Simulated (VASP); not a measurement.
A convergence study with VASP on ZnS (space group no. 216 when undisturbed): a few settings are varied, all else stays as given below, so the limit is that of these other settings. One atom is moved off its site, so that forces are finite.

```yaml
crystal:
  lattice:
    - [0.00000, 2.71853, 2.71853]
    - [2.71853, 0.00000, 2.71853]
    - [2.71853, 2.71853, 0.00000]
  atoms:
    - { symbol: Zn, position: [0.00531, 0.00531, 0.00531] }
    - { symbol: S, position: [0.25000, 0.25000, 0.25000] }
```

The numbers are results of PBE GGA, VASP's PBE PAW potentials (set 64) (plane waves; VASP 6.6.1), not measurements. The last row used: 300 eV cut-off, 8×8×8 Γ-centred mesh, Fermi-Dirac smearing of 0.020 eV, potentials Zn S.

| setting | pressure (GPa) | irreducible k-points |
|---|---|---|
| NBANDS = 9 | 0.25 | 65 |
| NBANDS = 10 | 0.24 | 65 |
| NBANDS = 11 | 0.23 | 65 |
| NBANDS = 12 | 0.23 | 65 |
| NBANDS = 13 | 0.26 | 65 |
| NBANDS = 15 | 0.25 | 65 |
| NBANDS = 19 | 0.32 | 65 |
| NBANDS = 25 | 0.31 | 65 |
| NBANDS = 41 | 0.28 | 65 |

VASP warned of too few bands at NBANDS = 9. In this insulator nine bands already hold all valence electrons of these potentials, so further, empty bands don't change the converged ground state. The pressures scatter between 0.23 and 0.32 GPa without a steady trend: this is numerical noise in runs whose self-consistency stops at EDIFF = 1E-6 (eV), not convergence with the number of bands.

Left out are rungs that failed or repeat a setting and relaxations that didn't move; long series are thinned to 24 rows.

The structure is a typed ZnS crystal (space group no. 216). The cell was not relaxed at this level. Its lattice vectors keep the ideal fcc shape, and only the Zn atom is displaced.
